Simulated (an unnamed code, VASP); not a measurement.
# Cross-check of Zr2CO2 (Zr2CO2 MXene monolayer) between VASP and the unnamed code, part 2 of 2

Aim: how closely do two programs agree when they are given the same cell, functional and k mesh? Of the first pair: The structure shown is the start of the unnamed-code relaxation below; VASP solves that cell, so the two are compared at the walk's first step.

VASP 6.6.1 and the unnamed code.

So far: The structure; the unnamed code: relaxation, PBE; VASP: single point, PBE, start cell, pair 1.

## (3) VASP: single point, PBE, start cell, pair 1 (continued)

Level of this step: PBE; plane waves and PAW (O, Zr_sv, C) (VASP).

Numbers of over 12 decimals in the logs are rounded to 6 here.

OUTCAR, selected parts (step 3):

```text
ion  position               nearest neighbor table
   1  0.333  0.667  0.237-   3 2.24   3 2.24   3 2.24
   2  0.667  0.333  0.384-   4 2.24   4 2.24   4 2.24
   3  0.667  0.333  0.272-   1 2.24   1 2.24   1 2.24   5 2.30   5 2.30   5 2.30   4 3.22   4 3.22
                             4 3.22
   4  0.333  0.667  0.349-   2 2.24   2 2.24   2 2.24   5 2.30   5 2.30   5 2.30   3 3.22   3 3.22
                             3 3.22
   5  0.000  0.000  0.311-   3 2.30   4 2.30   3 2.30   4 2.30   3 2.30   4 2.30

  LATTYP: Found a hexagonal cell.
 ALAT       =     3.2890000000
 C/A-ratio  =    10.2480674977

 Subroutine GETGRP returns: Found 12 space group operations
 (whereof  6 operations were pure point group operations)

The static configuration has the point symmetry C_3v.
 The point group associated with its full space group is D_3d.

 Found     19 irreducible k-points:

   k-points           NKPTS =     19   k-points in BZ     NKDIM =     19   number of bands    NBANDS=     26

   dimension x,y,z NGX =    24 NGY =   24 NGZ =  252
   dimension x,y,z NGXF=    48 NGYF=   48 NGZF=  504

   ENCUT  =  520.0 eV  38.22 Ry    6.18 a.u.   6.12  6.12 62.67*2*pi/ulx,y,z

   NELECT =      40.0000    total number of electrons

 k-points in reciprocal lattice and weights: Automatic mesh
   0.00000000  0.00000000  0.00000000       0.007
   0.08333333  0.00000000  0.00000000       0.042
   0.16666667  0.00000000  0.00000000       0.042
   0.25000000  0.00000000  0.00000000       0.042
   0.33333333  0.00000000  0.00000000       0.042
   0.41666667 -0.00000000  0.00000000       0.042
   0.50000000  0.00000000  0.00000000       0.021
   0.08333333  0.08333333  0.00000000       0.042
   0.16666667  0.08333333  0.00000000       0.083
[...]
0.33333333  0.25000000  0.00000000       0.083
   0.33333333  0.33333333  0.00000000       0.014

 dipolmoment           0.000000      0.000000      0.000002 electrons x Angstroem

 average (electrostatic) potential at core
       1 -78.7020       2 -78.7020       3 -87.6401       4 -87.6401       5 -57.5139

 E-fermi :  -4.3924

 k-point     1 :       0.0000    0.0000    0.0000
  band No.  band energies     occupation
    ...
     16      -7.0539      2.00000
     17      -7.0539      2.00000
     18      -5.1695      2.00000
     19      -4.7348      1.99788
     20      -4.7348      1.99788
     21      -2.6348      0.00000
     22      -2.6348      0.00000
     23      -2.1061      0.00000
     24      -0.5195      0.00000
     25      -0.5195      0.00000
    ...

 k-point     2 :       0.0833    0.0000    0.0000
  band No.  band energies     occupation
    ...
     16      -7.0272      2.00000
     17      -6.9388      2.00000
     18      -5.2019      2.00000
     19      -5.0567      2.00000
     20      -4.9362      1.99996
     21      -2.6955      0.00000
     22      -2.3907      0.00000
     23      -1.9879      0.00000
     24      -0.4919      0.00000
     25      -0.4255      0.00000
    ...

 k-point     3 :       0.1667    0.0000    0.0000
  band No.  band energies     occupation
    ...
     16      -6.9710      2.00000
     17      -6.6477      2.00000
     18      -6.0756      2.00000
     19      -5.2943      2.00000
     20      -5.0205      1.99999
     21      -3.0620      0.00000
     22      -1.8817      0.00000
     23      -1.5529      0.00000
     24      -0.4536      0.00000
     25      -0.1267      0.00000
    ...

  Total       -1.1897321     -1.1897325     -1.5699625      0.0000000      0.0000000      0.0000000
  in kB       -6.0366426     -6.0366445     -7.9659133      0.0000000      0.0000000      0.0000000
  external PRESSURE =      -6.6797335 kB  Pullay stress =       0.0000000 kB

  energy-cutoff  :      520.00
  volume of cell :      315.77
      direct lattice vectors                 reciprocal lattice vectors
     3.289000000  0.000000000  0.000000000     0.304043782  0.175539732  0.000000000
    -1.644500000  2.848358000  0.000000000     0.000000000  0.351079464  0.000000000
     0.000000000  0.000000000 33.705894000     0.000000000  0.000000000  0.029668402

 POSITION                                       TOTAL-FORCE (eV/Angst)
 -----------------------------------------------------------------------------------
     -0.00000      1.89891      8.00000        -0.000000      0.000000      2.914377
      1.64450      0.94945     12.95295         0.000000     -0.000000     -2.914377
      1.64450      0.94945      9.17872         0.000000     -0.000000     -4.982029
     -0.00000      1.89891     11.77422         0.000000     -0.000000      4.982029
      0.00000      0.00000     10.47647         0.000000     -0.000000     -0.000000
 -----------------------------------------------------------------------------------
    total drift:                                0.000000      0.000000      0.000047

  FREE ENERGIE OF THE ION-ELECTRON SYSTEM (eV)
  ---------------------------------------------------
  free  energy   TOTEN  =       -46.3878300154 eV

  energy  without entropy=      -46.3878020736  energy(sigma->0) =      -46.38781604

 vacuum level on the upper side and lower side of the slab         2.951         2.951

 total charge
# of ion       s       p       d       tot
------------------------------------------
    1        1.574   3.363   0.000   4.937
    2        1.574   3.363   0.000   4.937
    3        2.177   6.052   1.485   9.715
    4        2.177   6.052   1.485   9.715
    5        0.882   1.564   0.000   2.446
--------------------------------------------------
tot          8.386  20.394   2.970  31.749

[... 3 further parts left out ...]
```

## (4) Differences

Known differences besides the potentials themselves: the unnamed code cuts the interaction across the vacuum, VASP repeats the sheet with a dipole correction (LDIPOL); the cutoff is 420 eV in the unnamed code and 520 eV in VASP. Total energies have different zeros and are not compared.

Forces (eV/Å; atoms numbered as in POSCAR):

| atom | unnamed code x, y, z | VASP x, y, z |
| --- | --- | --- |
| O1 | 0.000, 0.000, 2.938 | 0.000, 0.000, 2.914 |
| O2 | 0.000, 0.000, -2.938 | 0.000, 0.000, -2.914 |
| Zr3 | 0.000, 0.000, -4.986 | 0.000, 0.000, -4.982 |
| Zr4 | 0.000, 0.000, 4.986 | 0.000, 0.000, 4.982 |
| C5 | 0.000, 0.000, 0.000 | 0.000, 0.000, 0.000 |

The forces differ by 8.8 meV/Å r.m.s., which is 0.4 % of the r.m.s. force of 2.108 eV/Å (both taken over all components). Where the cell holds vacuum, a pressure given here is an average over it and none of the material.

## (5) the unnamed code: relaxation, PBE

This run makes the geometry at which the two programs are then compared.

The structure compared here is the end of the unnamed-code relaxation.

This is the run of step 2 again, met here at its other cell.

## (6) VASP: single point, PBE, relaxed cell, pair 2

The same cell, functional, mesh and smearing now go to VASP, with its own data sets.

INCAR

```
SYSTEM = Zr2CO2
PREC = Accurate
ENCUT = 520
EDIFF = 1E-06
NELM = 120
ISMEAR = -1
SIGMA = 0.05
LREAL = .FALSE.
ALGO = Normal
GGA = PE
NBANDS = 26
LASPH = .TRUE.
LORBIT = 11
LWAVE = .FALSE.
LCHARG = .FALSE.
ISIF = 2
LDIPOL = .TRUE.
IDIPOL = 3
DIPOL = 0.5 0.5 0.311
LVHAR = .TRUE.
GGA_COMPAT = .FALSE.
EFERMI = MIDGAP
NELMDL = -8
KPAR = 2
```

POSCAR

```
Zr2CO2
1.0
    3.3070485107      0.0000000000      0.0000000000
   -1.6535242553      2.8639880218      0.0000000000
    0.0000000000      0.0000000000     33.7058935876
O Zr C
2 2 1
Direct
    0.3333333333      0.6666666667      0.2420770424
    0.6666666667      0.3333333333      0.3795634058
    0.6666666667      0.3333333333      0.2693406119
    0.3333333333      0.6666666667      0.3522998363
    0.0000000000      0.0000000000      0.3108202241
```

KPOINTS

```
Automatic mesh
0
Gamma
12 12 1
0 0 0
```

The projector-augmented-wave data sets are O, Zr_sv and C (PBE family, release 64).

Command:

```sh
mpirun -np 2 vasp_std
```

Output:

```text
[... set-up lines as in an earlier step ...]
 entering main loop
       N       E                     dE             d eps       ncg     rms          rms(c)
DAV:   1     0.412616986724E+03    0.41262E+03   -0.18941E+04  1220   0.123E+03
DAV:   2    -0.186015160833E+01   -0.41448E+03   -0.40631E+03  1310   0.335E+02
DAV:   3    -0.544159254834E+02   -0.52556E+02   -0.52272E+02  1484   0.113E+02
DAV:   4    -0.573092114456E+02   -0.28933E+01   -0.28875E+01  1544   0.252E+01
[...]
DAV:  24    -0.473595536513E+02   -0.49844E-05   -0.15978E-07   792   0.137E-03    0.246E-04
DAV:  25    -0.473595553426E+02   -0.16912E-05   -0.54757E-08   752   0.841E-04    0.110E-04
DAV:  26    -0.473595560500E+02   -0.70745E-06   -0.10938E-08   536   0.445E-04
   1 F= -.47359556E+02 E0= -.47359554E+02  d E =-.336947E-05
```

From OUTCAR (step 6):

```text
  Total        0.1522615      0.1522615      0.0317462      0.0000000      0.0000000     -0.0000000
  in kB        0.7641580      0.7641580      0.1593255      0.0000000      0.0000000     -0.0000000
  external PRESSURE =       0.5625472 kB  Pullay stress =       0.0000000 kB

 POSITION                                       TOTAL-FORCE (eV/Angst)
 -----------------------------------------------------------------------------------
     -0.00000      1.90933      8.15942         0.000000     -0.000000     -0.024400
      1.65352      0.95466     12.79352        -0.000000      0.000000      0.024400
      1.65352      0.95466      9.07837        -0.000000      0.000000      0.004382
     -0.00000      1.90933     11.87458         0.000000      0.000000     -0.004382
      0.00000      0.00000     10.47647         0.000000      0.000000      0.000000
 -----------------------------------------------------------------------------------
    total drift:                               -0.000000      0.000000      0.000156

  FREE ENERGIE OF THE ION-ELECTRON SYSTEM (eV)
  ---------------------------------------------------
  free  energy   TOTEN  =       -47.3595560500 eV

  energy  without entropy=      -47.3595526805  energy(sigma->0) =      -47.35955437

[... 1 part as in an earlier step ...]

[... 2 further parts left out ...]
[key lines of the parts left out:]
E-fermi :  -2.2293
```

## (7) Differences

The two programs side by side:

| quantity | unnamed code | VASP | difference |
| --- | --- | --- | --- |
| gap on the k mesh (eV) | 0.965 | 0.964 | +0.002 |

The largest component of a force difference here is 24 meV/Å. A gap on the mesh is an upper bound, since the band edges may lie between its points. Where the cell holds vacuum, a pressure given here is an average over it and none of the material.

## (8) What came out

```json
{
  "r.m.s. force difference (single point, PBE, start cell, pair 1)": "0.42 % of the r.m.s. force",
  "difference in gap on the k mesh (single point, PBE, relaxed cell, pair 2)": "0.0019 eV",
  "r.m.s. force difference (single point, PBE, relaxed cell, pair 2)": "9.0 meV/Å"
}
```

The r.m.s. force difference is 9.0 meV/Å (single point, PBE, relaxed cell, pair 2), within the 12 meV/Å picked in this series as the mark of a large difference. Such differences can come from data sets, numerical settings and the points named under the comparisons, not from the functional's error against experiment.

[Lines on the potential files, build, host, timing and source positions are cut from VASP's logs without a mark.]

[Logs are printed without paths, hosts, clocks, repeated set-up lines and the standing remarks that a program may print on its own settings, such as how far it seeks lower states.]

[Hosts, paths, dates, database ids (printed as entryN), source tags and the programs' standing remarks are cut or masked in the printed files.]

[VASP runs that did not converge can be left out without a line of their own.]
